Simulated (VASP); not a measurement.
**HfGe: single point with LDA**

HfGe:

```
Hf Ge
1.0
     3.23683    0.04570    0.01940
     0.04570    3.23022    0.02852
     0.02475    0.03639    4.07458
Hf Ge
1 1
Direct
  0.50000 0.50000 0.00000
  0.00000 0.00000 0.00000
```

The cell was built by a generator and needn't be a form met in nature.

The cell isn't the ideal one: cell strained at random at fixed volume.

```
Program                : VASP 6.6.1
Task                   : single point
Functional             : LDA
Potentials or basis    : VASP PAW LDA potentials, release 64 (Hf_pv, Ge_h)
Cutoff                 : 900 eV
k mesh                 : 6 × 6 × 5
Occupations            : gaussian, width 0.05 eV
Spin                   : spin-orbit coupling, no magnetisation
Further INCAR settings : ALGO = Fast; EDIFF = 1.00e-06
```

| Quantity | Value |
| --- | --- |
| Pressure | 50.6 GPa |
| Valence electrons inside the program's atomic spheres | Hf 9.31; Ge 11.84 |

Stress tensor (GPa, compression positive):
```
 77.88 -11.16   0.57
-11.16  77.88   0.92
  0.57   0.92  -3.98
```

Wall time 9.3 min on 1 thread of Intel(R) Xeon(R) Platinum 8559C (Emerald Rapids), with other jobs on the host, peak memory 0.58 GiB.
